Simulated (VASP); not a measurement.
VASP runs on Fe (bcc) share one base input (PBE GGA, plane waves, VASP's PBE PAW potentials (set 64)) and change the settings named in each case.

**KPOINTS**
```
Regular mesh
0
G
16 16 16
```

**POSCAR**
```
Fe
1
   -1.4206770000     1.4008470000     1.4736410000
    1.4206770000    -1.4008470000     1.4736410000
    1.4206770000     1.4008470000    -1.4736410000
Fe
1
Direct
  0.0000000000   0.0000000000   0.0000000000
```

**INCAR**
```
! general
SYSTEM =Fe
PREC   =Accurate
ENCUT  =400
LREAL  =.False.
LASPH  =.True.

! electronic loop
EDIFF  =1E-6
NELM   =100
ALGO   =Normal
LMAXMIX=4

! smearing
ISMEAR =1
SIGMA  =0.1

! functional
GGA    =PE

! spin
ISPIN  =2
MAGMOM =2.5

! ions
ISIF   =2

! output
LWAVE  =.False.
LCHARG =.False.
LORBIT =10
```

POTCAR, in this order: Fe (PBE.64 set). Program: vasp_std.

```tsv
change	pressure (GPa)	electronic steps
base run	-5.74	15
AMIX = 0.2, BMIX = 0.0001, IMIX = 1	-5.18	27
AMIX = 0.1, BMIX = 0.0001, IMIX = 1	-4.91	48
AMIX = 0.05, BMIX = 0.0001, IMIX = 1	-4.57	87
AMIX = 0.1, BMIX = 3.0, IMIX = 1	-5.39	61
AMIX = 0.6, BMIX = 0.0001, IMIX = 1 (crashed)	-	28
```

Left out are runs that ran out of time, are held back, or changed the cell or the kind of run, fixed moments of cells without a moment, rows past the twelfth, gaps on odd meshes, pressures of charged cells and columns that barely move.

Mixing settings change the path to self-consistency, not the ground state that it leads to. The spread in pressure between these runs is therefore numerical: at EDIFF = 1E-6 the energy has settled, but the density, and with it the stress, has not fully. Only the step counts and the crash show what the mixing does.

The compound is Fe in the bcc structure. The cell was not relaxed at this level, it is distorted from the ideal structure. The spin order is the one that the start imposed; others were not tried in this run.
